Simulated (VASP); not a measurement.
Method: revPBE GGA, VASP's PBE PAW potentials (set 64) (plane waves; VASP).

Input for VASP

File POSCAR:
```
Bi
1
    4.3655145642    -2.3000510920     0.0511067100
    4.3655145642     2.3000510920     0.0511067100
    3.1094308687     0.0000000000     3.8317103025
Bi
2
Direct
  0.2319712746   0.2319712746   0.2319712746
  0.7680287254   0.7680287254   0.7680287254
```

### KPOINTS
```
k-points along high-symmetry lines
12
Line-mode
Reciprocal
  0.000000   0.000000   0.000000 ! GAMMA
 -0.500000  -0.500000  -0.500000 ! T

 -0.500000  -0.500000  -0.500000 ! T
 -0.240257  -0.759743  -0.500000 ! H_2

  0.240257  -0.500000  -0.240257 ! H_0
 -0.000000  -0.500000   0.000000 ! L

 -0.000000  -0.500000   0.000000 ! L
  0.000000   0.000000   0.000000 ! GAMMA

  0.000000   0.000000   0.000000 ! GAMMA
  0.370129  -0.370129   0.000000 ! S_0

 -0.000000  -0.629871  -0.370129 ! S_2
  0.000000  -0.500000  -0.500000 ! F

  0.000000  -0.500000  -0.500000 ! F
  0.000000   0.000000   0.000000 ! GAMMA
```

### INCAR
```
# general
SYSTEM  = Bi
PREC    = Accurate
ENCUT   = 520
LREAL   = .FALSE.
LASPH   = .TRUE.
ICHARG  = 11

# electronic loop
EDIFF   = 1E-7
NELM    = 100
ALGO    = Normal
LMAXMIX = 4

# smearing
ISMEAR  = 0
SIGMA   = 0.05

# functional
GGA     = RE

# output
LWAVE   = .FALSE.
LCHARG  = .FALSE.
LORBIT  = 11
```

POTCAR, in this order: Bi_d (PBE.64 set). Program: vasp_std. Read from the step before: CHGCAR.

The resulting files:

File OUTCAR:
```
 ion  position               nearest neighbor table
   1  0.232  0.232  0.232-   2 3.12   2 3.12   2 3.12   2 3.67   2 3.67   2 3.67
   2  0.768  0.768  0.768-   1 3.12   1 3.12   1 3.12   1 3.67   1 3.67   1 3.67
  LATTYP: Found a trigonal (rhomboedric) cell.
 ALAT       =     4.9346290977
 COS(alpha) =     0.5654937483
 Subroutine PRICEL returns:
 Original cell was already a primitive cell.
 Subroutine GETGRP returns: Found 12 space group operations
The static configuration has the point symmetry D_3d.
The dynamic configuration has the point symmetry D_3d.
 Subroutine INISYM returns: Found 12 space group operations
   k-points           NKPTS =     84   k-points in BZ     NKDIM =     84   number of bands    NBANDS=     19
   number of dos      NEDOS =    301   number of ions     NIONS =      2
   total plane-waves  NPLWV =  64000
   dimension x,y,z NGX =    40 NGY =   40 NGZ =   40
   dimension x,y,z NGXF=    80 NGYF=   80 NGZF=   80
   ions per type =               2
   PREC   = accura    normal or accurate (medium, high low for compatibility)
   ISTART =      0    job   : 0-new  1-cont  2-samecut
   ICHARG =     11    charge: 1-file 2-atom 10-const
   ISPIN  =      1    spin polarized calculation?
   LNONCOLLINEAR =      F non collinear calculations
   LSORBIT =      F    spin-orbit coupling
   INIWAV =      1    electr: 0-lowe 1-rand  2-diag
...
```

File OSZICAR:
```
       N       E                     dE             d eps       ncg     rms          rms(c)
DAV:   1     0.295542206365E+03    0.29554E+03   -0.16556E+04  3192   0.185E+03
DAV:   2     0.188339955435E+02   -0.27671E+03   -0.27195E+03  3213   0.449E+02
DAV:   3    -0.479129436789E+01   -0.23625E+02   -0.23039E+02  3694   0.155E+02
DAV:   4    -0.562616550201E+01   -0.83487E+00   -0.83303E+00  3569   0.318E+01
DAV:   5    -0.566754360967E+01   -0.41378E-01   -0.41376E-01  4396   0.643E+00
DAV:   6    -0.566859202928E+01   -0.10484E-02   -0.10484E-02  4304   0.864E-01
DAV:   7    -0.566861087488E+01   -0.18846E-04   -0.18845E-04  4414   0.110E-01
DAV:   8    -0.566861124346E+01   -0.36858E-06   -0.36894E-06  4319   0.163E-02
DAV:   9    -0.566861124869E+01   -0.52269E-08   -0.48008E-08  2295   0.227E-03
   1 F= -.56686112E+01 E0= -.56682628E+01  d E =-.696997E-03
```

OUTCAR:
```
 val. band max:        5.5265056533   @ k =  -0.3819  -0.6181  -0.5000

 cond. band min:       5.5713774811   @ k =  -0.4055  -0.5945  -0.5000



 k-point     1 :       0.0000    0.0000    0.0000
  band No.  band energies     occupation
      1     -17.2990      2.00000
      2     -17.2990      2.00000
      3     -17.1768      2.00000
      4     -17.1768      2.00000
      5     -17.1628      2.00000
      6     -17.0282      2.00000
      7     -17.0179      2.00000
      8     -17.0179      2.00000
      9     -16.9132      2.00000
     10     -16.9132      2.00000
     11      -7.0910      2.00000
     12      -2.1784      2.00000
     13       4.0767      2.00000
     14       4.5423      2.00000
     15       4.5423      2.00000
     16       7.7933      0.00000
     17       8.3211      0.00000
     18       8.3211      0.00000
     19      11.2783      0.00000

 k-point     2 :      -0.0455   -0.0455   -0.0455
  band No.  band energies     occupation
      1     -17.2981      2.00000
      2     -17.2981      2.00000
      3     -17.1764      2.00000
      4     -17.1764      2.00000
      5     -17.1624      2.00000
      6     -17.0286      2.00000
      7     -17.0182      2.00000
      8     -17.0182      2.00000
      9     -16.9143      2.00000
     10     -16.9143      2.00000
     11      -7.0782      2.00000
     12      -2.2147      2.00000
     13       4.0937      2.00000
     14       4.5482      2.00000
     15       4.5482      2.00000
     16       7.7587      0.00000
     17       8.2768      0.00000
     18       8.2768      0.00000
     19      10.9802      0.00000

 k-point     3 :      -0.0909   -0.0909   -0.0909
  band No.  band energies     occupation
      1     -17.2952      2.00000
      2     -17.2952      2.00000
      3     -17.1752      2.00000
      4     -17.1752      2.00000
      5     -17.1612      2.00000
      6     -17.0296      2.00000
      7     -17.0192      2.00000
      8     -17.0192      2.00000
...
```

The density is held fixed in this step, so its total energy and stress have no physical meaning. Unless said otherwise, spin-orbit coupling is left out, though it shifts the bands of the heavy elements here.

Bi comes out as a metal in this run: the "val. band max" and "cond. band min" in OUTCAR don't bound a real gap.

The crystal is Bi in the a7 structure. It was relaxed first, which changed the volume by +8 %.
